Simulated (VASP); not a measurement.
## RPA total energies of GaN

How do cheaper functionals compare with the RPA for GaN, and at what cost? The scan starts from a database cell, scaled to the smallest volume of the series. The cell is of the wurtzite type, one of the forms listed for this formula. Left out of this account: 4 further runs (empty bands, exx and self-consistent run: the chain at volume ratio 0.99 didn't finish; RPA: ended at its time limit). The start is a cell from a database of measured crystal structures.

Program: VASP 6.6.1. Level of theory: LDA; plane waves and PAW (Ga_d_GW, N_GW), in the first sound run; inputs show where later runs differ. Results are calculated unless marked as measured.

The database entry behind the starting cell differs from later determinations by our own check (about 0.3 % short, ideal inner coordinate), so it need not match the best structure at ambient conditions.

**1. The structure**

Symmetry: P6_3mc, No. 186, hexagonal system. Conventional cell: a = 3.093 Å, b = 3.093 Å, c = 5.024 Å, α = 90.00°, β = 90.00°, γ = 120.00°. Nearest to Ga lie 4 N at 1.88 to 1.89 Å. Nearest to N lie 4 Ga at 1.88 to 1.89 Å. Farther neighbours and most contacts between anions are not listed.

**2. Orbitals, volume ratio 0.92**

RPA gives no stress here, so the energy is scanned over volumes, at one cutoff and mesh. Volumes are given as ratios to a reference cell, and this first cell is that cell scaled to 0.92. Each point starts from LDA orbitals, tightly converged.

INCAR

```
SYSTEM = GaN
PREC = Accurate
ENCUT = 570
EDIFF = 1E-08
NELM = 100
ISMEAR = 0
SIGMA = 0.05
LREAL = .FALSE.
ALGO = Normal
GGA = CA
NBANDS = 24
LORBIT = 11
LWAVE = .TRUE.
LCHARG = .FALSE.
KPAR = 4
```

POSCAR

```
GaN
1.0
    3.0928324674      0.0000000000      0.0000000000
   -1.5464162337      2.6784714864      0.0000000000
    0.0000000000      0.0000000000      5.0243938762
Ga N
2 2
Direct
    0.6666666667      0.3333333333      0.5000000000
    0.3333333333      0.6666666667      0.0000000000
    0.6666666667      0.3333333333      0.8750000000
    0.3333333333      0.6666666667      0.3750000000
```

KPOINTS

```
Automatic mesh
0
Gamma
6 6 3
0 0 0
```

Potentials, in the order of the species: Ga_d_GW and N_GW (LDA family, release 64).

The run is started by

```sh
> mpirun -np 4 vasp_std
```

Log:

```text
[banner, memory and clock lines left out]
running    4 mpi-ranks, on    1 nodes
 distrk:  each k-point on    1 cores,    4 groups
 distr:  one band on    1 cores,    1 groups

 POSCAR found type information on POSCAR GaN
 POSCAR found :  2 types and       4 ions
 LDA part: xc-table for (Slater(with rela. corr.)+CA(PZ))
 , standard interpolation
 POSCAR, INCAR and KPOINTS ok, starting setup
 FFT: planning ... GRIDC
 FFT: planning ... GRID_SOFT
 FFT: planning ... GRID
 WAVECAR not read
 entering main loop
       N       E                     dE             d eps       ncg     rms          rms(c)
DAV:   1     0.426691122670E+03    0.42669E+03   -0.21115E+04   672   0.296E+03
DAV:   2     0.318179935912E+02   -0.39487E+03   -0.37978E+03   736   0.619E+02
DAV:   3    -0.292799490022E+02   -0.61098E+02   -0.60287E+02   840   0.288E+02
DAV:   4    -0.320859634043E+02   -0.28060E+01   -0.28024E+01   904   0.782E+01
DAV:   5    -0.321737938322E+02   -0.87830E-01   -0.87810E-01   960   0.129E+01    0.173E+01
DAV:   6    -0.278184501058E+02    0.43553E+01   -0.12911E+01  1296   0.732E+01    0.758E+00
DAV:   7    -0.278419624958E+02   -0.23512E-01   -0.15150E+00   784   0.132E+01    0.516E+00
DAV:   8    -0.278246251373E+02    0.17337E-01   -0.36522E-01  1168   0.115E+01    0.192E+00
DAV:   9    -0.277906084440E+02    0.34017E-01   -0.14894E-01  1080   0.952E+00    0.174E-01
DAV:  10    -0.277913368793E+02   -0.72844E-03   -0.10567E-02   880   0.988E-01    0.180E-01
DAV:  11    -0.277911612235E+02    0.17566E-03   -0.15618E-03  1192   0.736E-01    0.545E-02
DAV:  12    -0.277911577273E+02    0.34962E-05   -0.15866E-04   856   0.130E-01    0.264E-02
DAV:  13    -0.277911553616E+02    0.23657E-05   -0.64684E-06  1112   0.338E-02    0.142E-02
DAV:  14    -0.277911539094E+02    0.14522E-05   -0.13166E-05  1248   0.699E-02    0.658E-03
DAV:  15    -0.277911537946E+02    0.11472E-06   -0.14643E-06   800   0.126E-02    0.334E-03
DAV:  16    -0.277911537115E+02    0.83114E-07   -0.19202E-07  1048   0.816E-03    0.136E-03
DAV:  17    -0.277911537019E+02    0.96170E-08   -0.44879E-08   728   0.275E-03
   1 F= -.27791154E+02 E0= -.27791154E+02  d E =-.202735E-12
 writing wavefunctions
```

The job ended after 6.8 s (4 MPI ranks of Intel Xeon Platinum 8259CL at 2.50GHz (Skylake/Cascade Lake), shared host; peak memory 0.56 GiB).

The logs omit lines about the potential files and the build; timing stands in the text.

OUTCAR, selected parts (step 2):

```text
ion  position               nearest neighbor table
   1  0.667  0.333  0.500-   3 1.88   4 1.89   4 1.89   4 1.89
   2  0.333  0.667  0.000-   4 1.88   3 1.89   3 1.89   3 1.89
   3  0.667  0.333  0.875-   1 1.88   2 1.89   2 1.89   2 1.89
   4  0.333  0.667  0.375-   2 1.88   1 1.89   1 1.89   1 1.89

  LATTYP: Found a hexagonal cell.
 ALAT       =     3.0928324674
 C/A-ratio  =     1.6245283019

 Subroutine GETGRP returns: Found 12 space group operations
 (whereof  6 operations were pure point group operations)

The static configuration has the point symmetry C_3v.
 The point group associated with its full space group is C_6v.

 Found     14 irreducible k-points:

   k-points           NKPTS =     14   k-points in BZ     NKDIM =     14   number of bands    NBANDS=     24

   dimension x,y,z NGX =    24 NGY =   24 NGZ =   40
   dimension x,y,z NGXF=    48 NGYF=   48 NGZF=   80

   ENCUT  =  570.0 eV  41.89 Ry    6.47 a.u.   6.02  6.02  9.78*2*pi/ulx,y,z

   NELECT =      36.0000    total number of electrons

 k-points in reciprocal lattice and weights: Automatic mesh
   0.00000000  0.00000000  0.00000000       0.009
   0.16666667  0.00000000  0.00000000       0.056
   0.33333333  0.00000000  0.00000000       0.056
   0.50000000  0.00000000  0.00000000       0.028
   0.16666667  0.16666667  0.00000000       0.056
   0.33333333  0.16666667  0.00000000       0.111
   0.33333333  0.33333333  0.00000000       0.019
   0.00000000  0.00000000  0.33333333       0.019
   0.16666667  0.00000000  0.33333333       0.111
[...]
0.33333333  0.16666667  0.33333333       0.222
   0.33333333  0.33333333  0.33333333       0.037

 average (electrostatic) potential at core
       1 -63.9236       2 -63.9236       3 -63.4358       4 -63.4358

 E-fermi :   6.1662

 k-point     1 :       0.0000    0.0000    0.0000
  band No.  band energies     occupation
    ...
     14       4.7459      2.00000
     15       4.7459      2.00000
     16       5.8639      2.00000
     17       5.9335      2.00000
     18       5.9335      2.00000
     19       8.4876      0.00000
     20      10.6944      0.00000
     21      15.5137      0.00000
     22      16.1443      0.00000
     23      16.1443      0.00000
    ...

 k-point     2 :       0.1667    0.0000    0.0000
  band No.  band energies     occupation
    ...
     14       2.9408      2.00000
     15       4.1665      2.00000
     16       4.2386      2.00000
     17       5.5353      2.00000
     18       5.6659      2.00000
     19       9.9032      0.00000
     20      11.9770      0.00000
     21      14.3263      0.00000
     22      15.1381      0.00000
     23      16.7934      0.00000
    ...

 k-point     3 :       0.3333    0.0000    0.0000
  band No.  band energies     occupation
    ...
     14       0.4673      2.00000
     15       1.8497      2.00000
     16       3.2201      2.00000
     17       4.4560      2.00000
     18       5.1007      2.00000
     19      11.1250      0.00000
     20      12.0938      0.00000
     21      12.7497      0.00000
     22      14.8493      0.00000
     23      16.7627      0.00000
    ...

  Total        3.5011501      3.5011501      4.2948427      0.0000000      0.0000000     -0.0000000
  in kB      134.7703070    134.7703070    165.3220356      0.0000000      0.0000000     -0.0000000
  external PRESSURE =     144.9542165 kB  Pullay stress =       0.0000000 kB

  energy-cutoff  :      570.00
  volume of cell :       41.62
      direct lattice vectors                 reciprocal lattice vectors
     3.092832467  0.000000000  0.000000000     0.323328215  0.186673632  0.000000000
    -1.546416234  2.678471486  0.000000000     0.000000000  0.373347264  0.000000000
     0.000000000  0.000000000  5.024393876     0.000000000  0.000000000  0.199028982

 POSITION                                       TOTAL-FORCE (eV/Angst)
 -----------------------------------------------------------------------------------
      1.54642      0.89282      2.51220        -0.000000      0.000000     -0.152098
     -0.00000      1.78565      0.00000         0.000000      0.000000     -0.152098
      1.54642      0.89282      4.39634         0.000000      0.000000      0.152098
     -0.00000      1.78565      1.88415        -0.000000     -0.000000      0.152098
 -----------------------------------------------------------------------------------
    total drift:                                0.000000      0.000001     -0.000210

  FREE ENERGIE OF THE ION-ELECTRON SYSTEM (eV)
  ---------------------------------------------------
  free  energy   TOTEN  =       -27.7911537019 eV

  energy  without entropy=      -27.7911537019  energy(sigma->0) =      -27.79115370

 total charge
# of ion       s       p       d       tot
------------------------------------------
    1        0.806   1.029  10.222  12.057
    2        0.806   1.029  10.222  12.057
    3        1.180   2.513   0.000   3.692
    4        1.180   2.513   0.000   3.692
--------------------------------------------------
tot          3.973   7.083  20.443  31.498

[... 3 further parts left out ...]
```

The gap is read on the k-mesh alone, so it is an upper bound where the band edges lie off the mesh.

A gap read on the k-mesh alone can miss the band edges.

This step gave:

* free energy (TOTEN): -27.79 eV
* Fermi energy: 6.166 eV
* pressure: 14.50 GPa
* gap on the k-mesh: 2.554 eV
* least direct gap on the k-mesh: 2.554 eV

**3. Exact exchange, volume ratio 0.92**

This step: Hartree-Fock energy on LDA orbitals; plane waves and PAW (Ga_d_GW, N_GW) (VASP 6.6.1).

The Hartree-Fock energy is evaluated once on these orbitals (ALGO = Eigenval, NELM = 1), without letting them relax. It uses the mesh of the correlation step, and the total energy is their sum.

INCAR

```
SYSTEM = GaN
PREC = Accurate
ENCUT = 570
ISMEAR = 0
SIGMA = 0.05
LREAL = .FALSE.
GGA = CA
NBANDS = 24
ALGO = Eigenval
NELM = 1
LHFCALC = .TRUE.
AEXX = 1
ALDAC = 0
AGGAC = 0
PRECFOCK = Normal
LWAVE = .FALSE.
LCHARG = .FALSE.
```

POSCAR is that of step 2.

KPOINTS is that of step 2.

The WAVECAR or CHGCAR of an earlier step is read.

The run is started by

```sh
> mpirun -np 4 vasp_std
```

Log:

```text
[banner, memory and clock lines left out]
running    4 mpi-ranks, on    1 nodes
 distrk:  each k-point on    4 cores,    1 groups
 distr:  one band on    1 cores,    4 groups

 POSCAR found type information on POSCAR GaN
 POSCAR found :  2 types and       4 ions
 LDA part: xc-table for (Slater(with rela. corr.)+CA(PZ))
 , standard interpolation
 found WAVECAR, reading the header
 POSCAR, INCAR and KPOINTS ok, starting setup
 FFT: planning ... GRIDC
 FFT: planning ... GRID_SOFT
 FFT: planning ... GRID
 reading WAVECAR
 the WAVECAR file was read successfully
 initial charge from wavefunction
 entering main loop
       N       E                     dE             d eps       ncg     rms          rms(c)
EIG:   1    -0.451942758929E+02   -0.45194E+02    0.00000E+00     0   0.000E+00
   1 F= -.45194276E+02 E0= -.45194276E+02  d E =-.202735E-12
```

Run time: 3.7 min. Hardware: 4 MPI ranks; peak memory 0.49 GiB.

Parts of OUTCAR (step 3):

```text
 Found     14 irreducible k-points:

   k-points           NKPTS =     14   k-points in BZ     NKDIM =    108   number of bands    NBANDS=     24

   NELECT =      36.0000    total number of electrons

  exchange ACFDT corr.  =        -0.00000000  see jH, gK, PRB 81, 115126

 E-fermi :   6.1662

 k-point     1 :       0.0000    0.0000    0.0000
  band No.  band energies     occupation
    ...
     14       0.8301      2.00000
     15       0.8301      2.00000
     16       2.2567      2.00000
     17       2.3274      2.00000
     18       2.3274      2.00000
     19      13.3698      0.00000
     20      16.3928      0.00000
     21      22.8558      0.00000
     22      22.6554      0.00000
     23      22.6554      0.00000
    ...

 k-point     2 :       0.1667    0.0000    0.0000
  band No.  band energies     occupation
    ...
     14      -1.3622      2.00000
     15       0.1196      2.00000
     16       0.3262      2.00000
     17       1.8549      2.00000
     18       1.9885      2.00000
     19      15.0076      0.00000
     20      18.0142      0.00000
     21      20.8064      0.00000
     22      21.6714      0.00000
     23      23.5841      0.00000
    ...

 POSITION                                       TOTAL-FORCE (eV/Angst)
 -----------------------------------------------------------------------------------
      1.54642      0.89282      2.51220         0.000000      0.000000     -0.163555
     -0.00000      1.78565      0.00000         0.000000     -0.000000     -0.163555
      1.54642      0.89282      4.39634        -0.000000     -0.000000      0.163555
     -0.00000      1.78565      1.88415        -0.000000     -0.000000      0.163555
 -----------------------------------------------------------------------------------
    total drift:                                0.000000      0.000000      0.038762

  FREE ENERGIE OF THE ION-ELECTRON SYSTEM (eV)
  ---------------------------------------------------
  free  energy   TOTEN  =       -45.1942758929 eV

  energy  without entropy=      -45.1942758929  energy(sigma->0) =      -45.19427589

[... 8 parts as in an earlier step ...]

[... 5 further parts left out ...]
```

This step gave:

```yaml
free_energy_toten: -45.19 eV
```

The Hartree-Fock energy on these orbitals is -11.2986 eV an atom.

**4. Empty bands, volume ratio 0.92**

This step: LDA; plane waves and PAW (Ga_d_GW, N_GW) (VASP 6.6.1).

The next step needs empty bands that the ground-state run didn't converge, so the Hamiltonian is diagonalised exactly for NBANDS bands, in a single step. LOPTICS writes the k-derivatives of the orbitals (WAVEDER), which give the long-wavelength limit of the screening.

INCAR

```
SYSTEM = GaN
PREC = Accurate
ENCUT = 570
ISMEAR = 0
SIGMA = 0.05
LREAL = .FALSE.
GGA = CA
NBANDS = 1200
ALGO = Exact
NELM = 1
LWAVE = .TRUE.
LCHARG = .FALSE.
LOPTICS = .TRUE.
NEDOS = 1000
CSHIFT = 0.1
```

POSCAR is that of step 3.

KPOINTS is that of step 3.

The run is started by

```sh
> mpirun -np 4 vasp_std
```

Log:

```text
[banner, memory and clock lines left out]
running    4 mpi-ranks, on    1 nodes
 distrk:  each k-point on    4 cores,    1 groups
 distr:  one band on    1 cores,    4 groups

 POSCAR found type information on POSCAR GaN
 POSCAR found :  2 types and       4 ions
 LDA part: xc-table for (Slater(with rela. corr.)+CA(PZ))
 , standard interpolation
 found WAVECAR, reading the header
  number of bands has changed, file:    24 present:  1200
  trying to continue reading WAVECAR, but it might fail
 POSCAR, INCAR and KPOINTS ok, starting setup
 FFT: planning ... GRIDC
 FFT: planning ... GRID_SOFT
 FFT: planning ... GRID
 reading WAVECAR
 random initialization beyond band           24
 the WAVECAR file was read successfully
 initial charge from wavefunction
 entering main loop
       N       E                     dE             d eps       ncg     rms          rms(c)
DIA:   1    -0.277911537110E+02   -0.27791E+02    0.00000E+00     0   0.000E+00
   1 F= -.27791154E+02 E0= -.27791154E+02  d E =-.182648E-10
 writing wavefunctions
 optical routines
 imaginary and real dielectric function
 recalculating local potential from charge density
 direction            1
 direction            2
 direction            3
```

It took 36 s on 4 MPI ranks; peak memory 1.3 GiB.

Parts of OUTCAR (step 4):

```text
 Found     14 irreducible k-points:

   k-points           NKPTS =     14   k-points in BZ     NKDIM =     14   number of bands    NBANDS=   1200

   NELECT =      36.0000    total number of electrons

 E-fermi :   6.1405

 k-point     1 :       0.0000    0.0000    0.0000
  band No.  band energies     occupation
    ...
     14       4.7458      2.00000
     15       4.7458      2.00000
     16       5.8638      2.00000
     17       5.9334      2.00000
     18       5.9334      2.00000
     19       8.4876      0.00000
     20      10.6944      0.00000
     21      15.5136      0.00000
     22      16.1443      0.00000
     23      16.1443      0.00000
    ...

 k-point     2 :       0.1667    0.0000    0.0000
  band No.  band energies     occupation
    ...
     14       2.9408      2.00000
     15       4.1664      2.00000
     16       4.2385      2.00000
     17       5.5352      2.00000
     18       5.6658      2.00000
     19       9.9032      0.00000
     20      11.9769      0.00000
     21      14.3262      0.00000
     22      15.1380      0.00000
     23      16.7934      0.00000
    ...

  Total        3.4978069      3.4978069      4.2913953      0.0000000      0.0000000      0.0000000
  in kB      134.6416130    134.6416130    165.1893340      0.0000000      0.0000000      0.0000000
  external PRESSURE =     144.8241867 kB  Pullay stress =       0.0000000 kB

 POSITION                                       TOTAL-FORCE (eV/Angst)
 -----------------------------------------------------------------------------------
      1.54642      0.89282      2.51220         0.000000      0.000000     -0.152098
     -0.00000      1.78565      0.00000        -0.000000     -0.000000     -0.152098
      1.54642      0.89282      4.39634        -0.000000     -0.000000      0.152098
     -0.00000      1.78565      1.88415         0.000000      0.000000      0.152098
 -----------------------------------------------------------------------------------
    total drift:                                0.000000      0.000001     -0.000236

  FREE ENERGIE OF THE ION-ELECTRON SYSTEM (eV)
  ---------------------------------------------------
  free  energy   TOTEN  =       -27.7911537110 eV

  energy  without entropy=      -27.7911537110  energy(sigma->0) =      -27.79115371

 plasma frequency squared (from intraband transitions) (eV^2)
  --------------------------------------------------------------------------------------
       0.000       0.000       0.000
       0.000       0.000       0.000
       0.000       0.000       0.000

[... 8 parts as in an earlier step ...]

[... 5 further parts left out ...]
```

WAVECAR now holds 1200 bands for 36 electrons. Its independent-particle dielectric tensor has xx, yy, zz = 5.8, 5.8, 6.0 on this mesh, which isn't tested for convergence in mesh or bands and lacks local fields.

(Continued in part 2 of 4.)

[Lines on the potential files, build, host, timing and source positions are cut from VASP's logs without a mark.]

[Logs are printed without paths, hosts, clocks, repeated set-up lines and the standing remarks that a program may print on its own settings, such as how far it seeks lower states.]

[Hosts, paths, dates, database ids (printed as entryN), source tags and the programs' standing remarks are cut or masked in the printed files.]

[Pressures printed for these runs are not shown converged in the cutoff: they can be off by several GPa and have the wrong sign.]
